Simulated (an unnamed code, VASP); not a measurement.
**Cross-check of Sn2C between VASP and the unnamed code**

One calculation is typed for both programs; each brings its own data sets. How far apart do they land? The cell is generated by rule, not measured, and may not be a known phase. The cell is taken from a series of runs on this material, whose earlier steps may have relaxed, scaled, displaced or heated it; both programs get it as it stands.

Calculated with the unnamed code; plane waves, with VASP 6.6.1 beside it; PBEsol.

The structure was built from a prototype and need not be the compound's stable phase.

## (1) The structure

It takes space group R-3m (No. 166, trigonal). The conventional cell has a = 4.424 Å, b = 4.424 Å, c = 21.672 Å, α = 90.00°, β = 90.00°, γ = 120.00°. C has 8 Sn at 2.63 to 2.79 Å nearest. Nearest to Sn lie 4 C at 2.74 to 2.79 Å. Nearest to Sn lie 4 C at 2.63 to 2.68 Å. Farther neighbours are not listed.

## (2) the unnamed code: single point, PBEsol, pair 1

The unnamed code runs on its default PAW (the set named soft_2) files.

A single point takes one fixed geometry, so differences don't come from the geometry; what else differs is listed under the comparison.

input.yaml reads:

```yaml
crystal:
  lattice:
    - [0.0, 3.1280718686, 3.1280718686]
    - [-3.1280718686, 3.1280718686, 0.0]
    - [-3.1280718686, -3.1280718686, 6.2561437372]
  atoms:
    - { symbol: C, position: [-0.0073828261, 0.0036914131, 0.0110742392] }
    - { symbol: C, position: [0.0073828261, 0.4963085869, 0.4889257608] }
    - { symbol: Sn, position: [0.7499819563, 0.6250090218, 0.8750270655] }
    - { symbol: Sn, position: [0.7500180437, 0.1249909782, 0.3749729345] }
    - { symbol: Sn, position: [0.2500180437, 0.8749909782, 0.6249729345] }
    - { symbol: Sn, position: [0.2499819563, 0.3750090218, 0.1250270655] }
kpoints:
  mp_grid: { grid: [12, 12, 12] }
hamiltonian:
  xc: pbesol
scf:
  occupations: { method: methfessel_paxton, width: 0.2 }
output:
  forces: true
  stress: true
  eigenvalues: true
```

Command:

```
$ dft run input.yaml --threads 4 --pin off --max-ram 7168MiB --backend cpu --events-out ev --progress --plain --runs-dir out
```

Numbers of over 12 decimals in the logs are rounded to 6 here.

Output:

```text
Engine: dft, aarch64-unknown-linux-gnu
Pseudopotentials: kind: paw
Pseudopotential: C, paw, valence charge 4, recommended cutoff 420 eV (normal), C.paw
Pseudopotential: Sn, paw, valence charge 14, recommended cutoff 420 eV (normal), Sn.paw
Functional definition: PBEsol
  exchange = pbesol_x
  correlation = pbesol_c
Crystal: 6 atoms, lattice volume = 122.431 Å³
Basis set: ecut = 420 eV, 2437 PW (Γ), exchange–correlation on 60×60×108 points (8 copies of the dense FFT grid, shifted against one another)
Bands: 39, of which v1, the nominal top of the filled ones, is band 32 counted from 1 (31 counted from 0)
Symmetry: 12 space group operations
Space group: R-3m (ITA 166), of the structure as read, at distance tolerance 5.0e-5 Å
k-points: 189 of 1728
Non-local potential: C, projectors of the file, l = 0: 2, l = 1: 2, l = 2: 1
Non-local potential: Sn, projectors of the file, l = 0: 2, l = 1: 2, l = 2: 2, l = 3: 2
PAW form: soft (Blöchl's): semilocal exchange-correlation on the pseudo side does not see the compensation charge
PAW frozen core: C, regenerated for the run's functional, and the local potential with it (the file was generated under x = pbe(κ = 0.804, μ = 0.219515), c = pbe(β = 0.066725))
PAW frozen core: Sn, regenerated for the run's functional, and the local potential with it (the file was generated under x = pbe(κ = 0.804, μ = 0.219515), c = pbe(β = 0.066725))
PAW one-centre angular grid: C, 110 points (default); XC on 64 Gauss nodes
PAW one-centre angular grid: Sn, 590 points (default); XC on 64 Gauss nodes
Initial density: superposition of atomic densities (neutral atoms: chi_scale 0, normalization atom), corrected by the library's trained network
Initial wavefunctions: pseudopotential atomic-orbital guess
Functional: x = pbesol(κ = 0.804, μ = 0.123457), c = pbesol(β = 0.046)
SCF iter   1: F=—  HF=-24284.461267 eV  |F-HF|=—  |Δ(HF+E_count)|=         —  Δρ=1.17e-2  dr2=2.96e-1  ethr=1.77e-3  ⟨swp⟩=5.8  Hψ=29860  notcnv=0
preconditioner: auto → Kerker (q_TF=auto, 2.449 Å⁻¹)  [metal: Δε(μ)=0.006 eV  Ē_g=17.508 eV  σ=0.200 eV  W_gap=0.02  n_scr=28 (ndim 8)  ℏωp=26.8 eV  f_vac=0.000  D(μ)=1.35/eV (n_scr^D=2)]
SCF iter   2: F=—  HF=-24284.416485 eV  |F-HF|=—  |Δ(HF+E_count)|=   4.48e-2  S|Δr|=    0.00e0  Δρ=6.15e-3  dr2=8.63e-2  ethr=4.62e-4  ⟨swp⟩=1.0  Hψ=8883  notcnv=0
SCF iter   3: F=—  HF=-24284.399821 eV  |F-HF|=—  |Δ(HF+E_count)|=   1.67e-2  S|Δr|=    0.00e0  Δρ=7.50e-4  dr2=6.22e-4  ethr=1.35e-4  ⟨swp⟩=2.0  Hψ=8784  notcnv=0
SCF iter   4: F=—  HF=-24284.399727 eV  |F-HF|=—  |Δ(HF+E_count)|=   9.39e-5  S|Δr|=    0.00e0  Δρ=3.00e-4  dr2=1.16e-4  ethr=9.72e-7  ⟨swp⟩=2.0  Hψ=13303  notcnv=0
SCF iter   5: F=—  HF=-24284.399697 eV  |F-HF|=—  |Δ(HF+E_count)|=   2.97e-5  S|Δr|=    0.00e0  Δρ=8.64e-5  dr2=1.69e-5  ethr=1.81e-7  ⟨swp⟩=2.0  Hψ=13264  notcnv=0
SCF iter   6: F=—  HF=-24284.399696 eV  |F-HF|=—  |Δ(HF+E_count)|=   1.19e-6  S|Δr|=    0.00e0  Δρ=3.50e-5  dr2=3.81e-6  ethr=2.64e-8  ⟨swp⟩=2.2  Hψ=13148  notcnv=0  defer=1
SCF iter   7: F=—  HF=-24284.399695 eV  |F-HF|=—  |Δ(HF+E_count)|=   4.94e-7  S|Δr|=    0.00e0  Δρ=6.90e-6  dr2=1.13e-7  ethr=5.95e-9  ⟨swp⟩=2.9  Hψ=13822  notcnv=0  defer=1
SCF iter   8: F=-24284.399695 eV  HF=-24284.399695 eV  |F-HF|=3.86e-9  |Δ(HF+E_count)|=   1.40e-9  S|Δr|=    0.00e0  Δρ=2.39e-6  dr2=6.43e-9  ethr=1.56e-10  ⟨swp⟩=8.2  Hψ=29126  notcnv=0
SCF 1 converged in 8 iterations: F = -24284.399695 eV  dr2 = 6.43e-9
  greatest PAW one-centre occupation: 0.992 electrons in one spin orbital (limit 2), on the Sn atom at site 5 (counted from 0), in its partial waves of l = 2
SCF converged after 8 iterations
Stability not checked: this state was not tested for a lower state beside it, because cold or Methfessel-Paxton smearing, or corrected tetrahedra, fill the levels in a way that the test cannot read (fill_not_monotonic; see scf.lower_state_search)
Free energy (F): -24284.399695 eV
Harris-Foulkes:  -24284.399695 eV  (|F-HF|=3.86e-9)
Internal energy: -24284.405362 eV  (E = F + TS)
E sigma→0 (E₀):  -24284.401112 eV
Entropy (-TS):   0.005666 eV (0.944 meV/atom)
Fermi energy:    10.843471 eV
--- Per-component energies (eV) ---
  E_band       = -300.262774
  E_kinetic    = 903.430375
  E_local      = -3521.891523  (includes V_loc(G=0)·N_el)
  E_nonlocal   = -66.492041
  E_hartree    = 2152.749074
  E_xc         = -1611.107096
  E_vxc        = -503.799409  (∫ρ·V_xc dr)
  E_paw        = -16441.010377  (= ΣΔE_a)
  E_vpaw       = -1417.007905  (= ΣTr[D̂ρ^β])
  E_aug_tail   = 0.000002  (compensation charges beyond the density's cutoff)
  E_ewald      = -5701.265337
  E_core_change = 1.181560  (= ΣΔE_core)
  E_smearing   = 0.005666  (= −TS)
  E_closure    = -0.000000  (closes the sum)
  Σ components = -24284.399695   (vs F -24284.399695, Δ=0.00e0)
--- Forces (eV/Å), atoms counted from 1 ---
  atom   1  C     -0.13889428    -0.13889428     0.13889428
  atom   2  C      0.13889428     0.13889428    -0.13889428
  atom   3  Sn    -0.01038733    -0.01038733     0.01038733
  atom   4  Sn     0.00032609     0.00032609    -0.00032609
  atom   5  Sn     0.01038733     0.01038733    -0.01038733
  atom   6  Sn    -0.00032609    -0.00032609     0.00032609
  max |Σ_I F_I| component: 5.44e-17 eV/Å
--- Stress (GPa, compression-positive) ---
       -0.109934      -0.029626       0.029626
       -0.029626      -0.109934       0.029626
        0.029626       0.029626      -0.109934
  P = ⅓ Tr σ = -0.1099 GPa (-1.099 kbar)
--- Band table (eV; the first three rows and the last of 189) ---
  k-point 0: bands = [... 28 lower, 8.9697, 8.9808, 9.0171, 10.1162, 10.1832, 10.1832, 11.1530, 11.1530, ... 3 higher]
  k-point 1: bands = [... 28 lower, 8.9255, 8.9255, 9.0356, 10.2402, 10.2402, 10.4851, 11.1601, 11.1601, ... 3 higher]
  k-point 2: bands = [... 28 lower, 8.8153, 8.8153, 9.1763, 10.3863, 10.3863, 11.0979, 11.1784, 11.1784, ... 3 higher]
  k-point 188: bands = [... 28 lower, 8.4892, 8.5594, 10.7960, 11.0155, 11.7959, 11.8414, 12.1278, 12.3783, ... 3 higher]
```

Run time: 13 s. Hardware: 4 threads of Arm Neoverse V2, shared host; peak memory 0.87 GiB.

Reading the cycles: dr2 is the Hartree energy of the density residual (eV), the measure of convergence; HF is the Harris–Foulkes estimate of the energy, which meets the free energy F at convergence.

The run ends at a pressure of -0.11 GPa, with forces up to 0.24 eV/Å.

## (3) VASP: single point, PBEsol, pair 1

The same cell, functional, mesh and smearing now go to VASP, with its own data sets.

Lines of VASP's logs that name or quote its potential files are left out.

INCAR reads:

```
SYSTEM = Sn2C
PREC = Accurate
ENCUT = 600
EDIFF = 1E-06
NELM = 120
ISMEAR = 1
SIGMA = 0.2
LREAL = .FALSE.
ALGO = Normal
GGA = PS
NBANDS = 39
LORBIT = 11
LWAVE = .FALSE.
LCHARG = .FALSE.
ISIF = 2
LASPH = .TRUE.
GGA_COMPAT = .FALSE.
KPAR = 2
```

POSCAR reads:

```
Sn2C
1.0
    0.0000000000      3.1280718686      3.1280718686
   -3.1280718686      3.1280718686      0.0000000000
   -3.1280718686     -3.1280718686      6.2561437372
C Sn
2 4
Direct
    0.9926171740      0.0036914131      0.0110742391
    0.0073828262      0.4963085869      0.4889257607
    0.7499819564      0.6250090218      0.8750270654
    0.7500180438      0.1249909782      0.3749729344
    0.2500180438      0.8749909782      0.6249729344
    0.2499819564      0.3750090218      0.1250270654
```

KPOINTS reads:

```
Automatic mesh
0
Gamma
12 12 12
0 0 0
```

The projector-augmented-wave data sets are C and Sn_d (PBE family, release 64).

Command:

```
$ mpirun -np 2 vasp_std
```

Output:

```text
[banner, memory and clock lines left out]
running    2 mpi-ranks, on    1 nodes
 distrk:  each k-point on    1 cores,    2 groups
 distr:  one band on    1 cores,    1 groups

 POSCAR found type information on POSCAR C Sn
 POSCAR found :  2 types and       6 ions
|                                                                             |
|               ----> ADVICE to this user running VASP <----                  |
|                                                                             |
|     You enforced a specific xc type in the INCAR file but a different       |
|     [... a line on the potential file left out ...]
|     I HOPE YOU KNOW WHAT YOU ARE DOING!                                     |
|                                                                             |

 LDA part: xc-table for (Slater+PW92), standard interpolation
 POSCAR, INCAR and KPOINTS ok, starting setup
 FFT: planning ... GRIDC
 FFT: planning ... GRID_SOFT
 FFT: planning ... GRID
 WAVECAR not read
 entering main loop
       N       E                     dE             d eps       ncg     rms          rms(c)
DAV:   1     0.696034370038E+03    0.69603E+03   -0.34081E+04 15248   0.277E+03
DAV:   2     0.783259029480E+02   -0.61771E+03   -0.60303E+03 14742   0.686E+02
DAV:   3    -0.223032833905E+02   -0.10063E+03   -0.96112E+02 16833   0.218E+02
DAV:   4    -0.296824895277E+02   -0.73792E+01   -0.71013E+01 17996   0.561E+01
DAV:   5    -0.299347262467E+02   -0.25224E+00   -0.25140E+00 17652   0.105E+01    0.677E+00
DAV:   6    -0.284687560459E+02    0.14660E+01   -0.64677E+00 19740   0.141E+01    0.420E+00
DAV:   7    -0.282877194453E+02    0.18104E+00   -0.12762E+00 19579   0.660E+00    0.198E+00
DAV:   8    -0.282671400985E+02    0.20579E-01   -0.46568E-01 21383   0.320E+00    0.653E-01
DAV:   9    -0.282474595700E+02    0.19681E-01   -0.48502E-02 18172   0.132E+00    0.132E-01
DAV:  10    -0.282482044430E+02   -0.74487E-03   -0.74846E-03 18096   0.423E-01    0.761E-02
DAV:  11    -0.282482886932E+02   -0.84250E-04   -0.43431E-04 20142   0.199E-01    0.459E-02
DAV:  12    -0.282482497547E+02    0.38938E-04   -0.10202E-04 18850   0.618E-02    0.393E-03
DAV:  13    -0.282482511565E+02   -0.14018E-05   -0.26664E-05 13334   0.217E-02    0.632E-03
DAV:  14    -0.282482502370E+02    0.91948E-06   -0.77491E-07 10387   0.740E-03
   1 F= -.28248250E+02 E0= -.28250135E+02  d E =0.565548E-02
```

From OUTCAR (step 3):

```text
ion  position               nearest neighbor table
   1  0.993  0.004  0.011-   4 2.63   6 2.68   6 2.68   6 2.68   3 2.74   3 2.74   3 2.74   5 2.79

  LATTYP: Found a trigonal (rhomboedric) cell.
 ALAT       =     7.6621799568
 COS(alpha) =     0.8333333333

 Subroutine GETGRP returns: Found 12 space group operations
 (whereof  6 operations were pure point group operations)

The static configuration has the point symmetry C_3v.
 The point group associated with its full space group is D_3d.

 Found    189 irreducible k-points:

   k-points           NKPTS =    189   k-points in BZ     NKDIM =    189   number of bands    NBANDS=     39

   dimension x,y,z NGX =    36 NGY =   36 NGZ =   64
   dimension x,y,z NGXF=    72 NGYF=   72 NGZF=  128

   ENCUT  =  600.0 eV  44.10 Ry    6.64 a.u.   8.84  8.84 15.30*2*pi/ulx,y,z

   NELECT =      64.0000    total number of electrons

 k-points in reciprocal lattice and weights: Automatic mesh
   0.00000000  0.00000000  0.00000000       0.001
   0.08333333  0.00000000  0.00000000       0.003
   0.16666667  0.00000000  0.00000000       0.003
   0.25000000  0.00000000  0.00000000       0.003
   0.33333333  0.00000000  0.00000000       0.003
   0.41666667  0.00000000  0.00000000       0.003
   0.50000000  0.00000000  0.00000000       0.002
   0.00000000  0.08333333  0.00000000       0.003
   0.16666667  0.08333333 -0.00000000       0.007
[...]
-0.08333333  0.08333333  0.41666667       0.003
   0.00000000  0.00000000  0.50000000       0.001

 average (electrostatic) potential at core
       1 -47.9908       2 -47.9908       3 -98.9621       4 -98.9359       5 -98.9621
       6 -98.9359

 E-fermi :   8.0521

 k-point     1 :       0.0000    0.0000    0.0000
  band No.  band energies     occupation
    ...
     30       6.1897      2.00000
     31       6.2270      2.00000
     32       7.3237      2.00000
     33       7.3905      2.00003
     34       7.3905      2.00003
     35       8.3613     -0.05114
     36       8.3613     -0.05114
     37       9.1579     -0.00000
     38      10.3929     -0.00000
     39      12.5120      0.00000

 k-point     2 :       0.0833    0.0000    0.0000
  band No.  band energies     occupation
    ...
     30       6.0568      2.00000
     31       6.3872      2.00000
     32       7.5298      2.00139
     33       7.5904      2.00522
     34       7.7700      2.06276
     35       8.3941     -0.03624
     36       8.6492     -0.00020
     37       9.7256     -0.00000
     38      10.6294     -0.00000
     39      11.5855     -0.00000

 k-point     3 :       0.1667    0.0000    0.0000
  band No.  band energies     occupation
    ...
     30       5.7915      2.00000
     31       6.8944      2.00000
     32       7.5080      2.00082
     33       7.9278      1.85906
     34       7.9752      1.60073
     35       9.3274     -0.00000
     36       9.3316     -0.00000
     37       9.6030     -0.00000
     38      10.8947     -0.00000
     39      11.8485     -0.00000

  Total       -0.0689486     -0.0689486     -0.0689486     -0.0227187      0.0227187      0.0227187
  in kB       -0.9022895     -0.9022895     -0.9022895     -0.2973068      0.2973068      0.2973068
  external PRESSURE =      -0.9022895 kB  Pullay stress =       0.0000000 kB

  energy-cutoff  :      600.00
  volume of cell :      122.43
      direct lattice vectors                 reciprocal lattice vectors
     0.000000000  3.128071869  3.128071869     0.159842875  0.159842875  0.159842875
    -3.128071869  3.128071869  0.000000000    -0.239764312  0.079921437 -0.079921437
    -3.128071869 -3.128071869  6.256143737    -0.079921437 -0.079921437  0.079921437

 POSITION                                       TOTAL-FORCE (eV/Angst)
 -----------------------------------------------------------------------------------
     -0.04619      3.08188      3.17426        -0.137311     -0.137311      0.137311
     -3.08188      0.04619      3.08188         0.137311      0.137311     -0.137311
     -4.69222      1.56392      7.82029        -0.009606     -0.009606      0.009606
     -1.56392      1.56415      4.69199        -0.000508     -0.000508      0.000508
     -4.69199      1.56415      4.69199         0.009606      0.009606     -0.009606
     -1.56415      1.56392      1.56415         0.000508      0.000508     -0.000508
 -----------------------------------------------------------------------------------
    total drift:                                0.000000     -0.000000     -0.000000

  FREE ENERGIE OF THE ION-ELECTRON SYSTEM (eV)
  ---------------------------------------------------
  free  energy   TOTEN  =       -28.2482502370 eV

  energy  without entropy=      -28.2539057130  energy(sigma->0) =      -28.25013540

 total charge
# of ion       s       p       d       tot
------------------------------------------
    1        1.011   1.091   0.000   2.101
    2        1.011   1.091   0.000   2.101
    3        1.303   0.878  10.001  12.182
    4        1.287   0.907  10.011  12.205
    5        1.303   0.878  10.001  12.182
    6        1.287   0.907  10.011  12.205
--------------------------------------------------
tot          7.200   5.752  40.024  52.977

[... 3 further parts left out ...]
```

The run ends at a pressure of -0.09 GPa, with forces up to 0.24 eV/Å.

## (4) Differences

Known differences besides the potentials themselves: the cutoff is 420 eV in the unnamed code and 600 eV in VASP; the unnamed code makes its cores anew for this functional, VASP keeps those of its PBE data sets. Total energies have different zeros and are not compared.

The two programs side by side:

```
      quantity  unnamed  VASP  difference
pressure (GPa)   -0.11  -0.09       -0.02
```

Forces (eV/Å; atoms numbered as in POSCAR):

```
atom        unnamed x, y, z           VASP x, y, z
  C1  -0.139, -0.139, 0.139  -0.137, -0.137, 0.137
  C2   0.139, 0.139, -0.139   0.137, 0.137, -0.137
 Sn3  -0.010, -0.010, 0.010  -0.010, -0.010, 0.010
 Sn4    0.000, 0.000, 0.000  -0.001, -0.001, 0.001
 Sn5   0.010, 0.010, -0.010   0.010, 0.010, -0.010
 Sn6    0.000, 0.000, 0.000   0.001, 0.001, -0.001
```

The forces differ by 1.1 meV/Å r.m.s., which is 1.4 % of the r.m.s. force of 0.079 eV/Å (both taken over all components).

## (5) the unnamed code: single point, PBEsol, pair 2

A single point takes one fixed geometry, so differences don't come from the geometry; what else differs is listed under the comparison.

The cell is taken from a series of runs on this material, whose earlier steps may have relaxed, scaled, displaced or heated it; both programs get it as it stands.

input.yaml, the sections that differ from step 2:

```yaml
crystal:
  lattice:
    - [0.0, 3.1280718686, 3.1280718686]
    - [-3.1280718686, 3.1280718686, 0.0]
    - [-3.1280718686, -3.1280718686, 6.2561437372]
  atoms:
    - { symbol: C, position: [-0.0129199457, 0.0064599729, 0.0193799186] }
    - { symbol: C, position: [0.0129199457, 0.4935400271, 0.4806200814] }
    - { symbol: Sn, position: [0.7499684236, 0.6250157882, 0.8750473646] }
    - { symbol: Sn, position: [0.7500315764, 0.1249842118, 0.3749526354] }
    - { symbol: Sn, position: [0.2500315764, 0.8749842118, 0.6249526354] }
    - { symbol: Sn, position: [0.2499684236, 0.3750157882, 0.1250473646] }
# kpoints, hamiltonian, scf, output: as in step 2
```

Command:

```
$ dft run input.yaml --threads 4 --pin off --max-ram 7168MiB --backend cpu --events-out ev --progress --plain --runs-dir out
```

Output:

```text
[...]
Crystal: 6 atoms, lattice volume = 122.431 Å³
Basis set: ecut = 420 eV, 2437 PW (Γ), exchange–correlation on 60×60×108 points (8 copies of the dense FFT grid, shifted against one another)
Bands: 39, of which v1, the nominal top of the filled ones, is band 32 counted from 1 (31 counted from 0)
Symmetry: 12 space group operations
[...]
k-points: 189 of 1728
[...]
k-point 0: bands = [... 28 lower, 8.9789, 8.9789, 9.1081, 10.0011, 10.1928, 10.1928, 11.1478, 11.1478, ... 3 higher]
  k-point 1: bands = [... 28 lower, 8.9361, 8.9361, 9.0659, 10.2487, 10.2487, 10.3865, 11.1556, 11.1556, ... 3 higher]
  k-point 2: bands = [... 28 lower, 8.8296, 8.8296, 9.1969, 10.3923, 10.3923, 10.9683, 11.1761, 11.1761, ... 3 higher]
  k-point 188: bands = [... 28 lower, 8.4504, 8.5687, 10.7183, 11.0963, 11.7740, 11.8517, 12.0799, 12.5076, ... 3 higher]
[key lines of the parts left out:]
SCF converged after 8 iterations
Free energy (F): -24284.438738 eV
Fermi energy:    10.813814 eV
P = ⅓ Tr σ = -0.3145 GPa (-3.145 kbar)
```

It took 13 s on 4 threads of Arm Neoverse V2, shared host; peak memory 0.87 GiB.

The run ends at a pressure of -0.31 GPa, with forces up to 0.41 eV/Å.

(Part 1 of 2 ends here.)

[Lines on the potential files, build, host, timing and source positions are cut from VASP's logs without a mark.]

[Logs are printed without paths, hosts, clocks, repeated set-up lines and the standing remarks that a program may print on its own settings, such as how far it seeks lower states.]

[Hosts, paths, dates, database ids (printed as entryN), source tags and the programs' standing remarks are cut or masked in the printed files.]

[VASP runs that did not converge can be left out without a line of their own.]
